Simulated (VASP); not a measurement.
Data:

```
KNbO3
1.0
    4.02161     0.00000     0.00000
    0.00000     4.02161     0.00000
    0.00000     0.00000     4.02161
K Nb O
1 1 3
Cartesian
  0.00000   0.00000   0.00000
  2.01080   2.01080   2.01080
  2.01080   0.00000   2.01080
  0.00000   2.01080   2.01080
  2.01080   2.01080   0.00000
```

Method: PBEsol GGA, VASP's PBE PAW potentials (set 64) (plane waves; VASP). Run with 400 eV cut-off, 6×6×6 Γ-centred mesh, Fermi-Dirac smearing of 0.020 eV, potentials K_sv Nb_sv O.

Question: Give the energies of bands 12 to 23 at the high-symmetry points, in eV from the valence-band maximum.

Answer: 
```tsv
band	Γ	X	M	R
12	-2.27	-5.09	-5.31	-5.30
13	-2.27	-2.56	-4.87	-5.30
14	-2.27	-2.56	-4.47	-4.53
15	-1.06	-2.17	-2.82	-3.87
16	-1.06	-2.17	-2.82	-3.87
17	-1.06	-2.11	-1.54	-3.87
18	-0.67	-1.49	-1.42	0.00
19	-0.67	-0.87	-1.42	0.00
20	-0.67	-0.87	-0.04	0.00
21	1.46	1.58	4.11	5.25
22	1.46	4.08	4.11	5.25
23	1.46	4.08	5.14	5.25
```

The gap is indirect, 1.46 eV, from the valence maximum at R-M at 0.11 to the conduction minimum at Γ.

The structure is a typed KNbO3 crystal (Pm-3m). The cell was not relaxed at this level.
